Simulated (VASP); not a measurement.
OSZICAR of a VASP run on SnS2 (1T layered):

File OSZICAR:
```
       N       E                     dE             d eps       ncg     rms          rms(c)
DAV:   1     0.201192655412E+03    0.20119E+03   -0.12807E+04  1198   0.184E+03
DAV:   2     0.734742027513E+01   -0.19385E+03   -0.19071E+03  1297   0.421E+02
DAV:   3    -0.148116906541E+02   -0.22159E+02   -0.21355E+02  1560   0.126E+02
DAV:   4    -0.155718399730E+02   -0.76015E+00   -0.75928E+00  1463   0.237E+01
DAV:   5    -0.155919524826E+02   -0.20113E-01   -0.20111E-01  1871   0.394E+00    0.891E+00
DAV:   6    -0.151221662012E+02    0.46979E+00   -0.11078E+00  1762   0.121E+01    0.626E+00
DAV:   7    -0.150768976360E+02    0.45269E-01   -0.27318E-01  1584   0.362E+00    0.176E+00
DAV:   8    -0.150721782738E+02    0.47194E-02   -0.25928E-02  1549   0.172E+00    0.604E-01
DAV:   9    -0.150717972803E+02    0.38099E-03   -0.18745E-03  1504   0.357E-01    0.137E-01
DAV:  10    -0.150717877682E+02    0.95121E-05   -0.28992E-04  1649   0.137E-01    0.715E-02
DAV:  11    -0.150717883658E+02   -0.59758E-06   -0.28575E-05  1459   0.358E-02    0.119E-02
DAV:  12    -0.150717879147E+02    0.45111E-06   -0.19169E-06  1206   0.113E-02
   1 F= -.15071788E+02 E0= -.15071788E+02  d E =-.150718E+02
```

Task: Which electronic solver shows in the log?

Result: It is blocked Davidson (ALGO = Normal, or the opening steps of other solvers). The INCAR had ALGO = Normal.

Task: Can the final energy be trusted as converged?

Result: The run converged. It stopped with EDIFF = 1E-6, NELM = 100, NSW = 60 and EDIFFG = -0.01 after 1 ionic step (LDA (Ceperley-Alder, Perdew-Zunger), plane waves, VASP's LDA PAW potentials (set 64)).

The compound is SnS2 in the 1T layered structure. It was relaxed first. The start is the result of an earlier pass.
